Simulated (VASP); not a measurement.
Consider the following.

```
Na2S
1.0
    0.00000     3.27444     3.27444
    3.27444     0.00000     3.27444
    3.27444     3.27444     0.00000
Na S
2 1
Direct
  0.25000   0.25000   0.25000
  0.75000   0.75000   0.75000
  0.00000   0.00000   0.00000
```

Level of theory: PBE GGA, VASP's PBE PAW potentials (set 64) (plane waves; VASP). Settings: 480 eV cut-off, 6×6×6 Γ-centred mesh, Gaussian smearing of 0.050 eV, potentials Na_pv S.

Stress in GPa, positive for a compressed cell; the cube axes lie along x, y and z, and the ions stay on their sites.

```
strain                                      σxx    σyy    σzz
----------------------------------------  -----  -----  -----
none                                       0.22   0.22   0.22
εxx = +1.0 %, εyy = +1.0 %, εzz = +1.0 %  -0.60  -0.60  -0.60
εyy = +1.5 %, εzz = +1.5 %                -0.23  -0.79  -0.79
```

Problem. Fit C11 and C12 to these rows, and predict the stress for εxx = +3.0 %, εzz = +3.0 %.

Solution. Least squares on Δσ_i = −C11 ε_i − C12 (ε_j + ε_k) over all components shown gives C11 = 52 GPa and C12 = 15 GPa, and so σxx, σyy, σzz = -1.80, -0.68, -1.80 GPa. The run gave -1.68, -0.59, -1.68 GPa; the difference holds the non-linear terms and numerical noise.

Left out are shears, moved atoms, failed runs and, from the fit, strains over 2.5 %.

The compound is Na2S in the antifluorite structure.
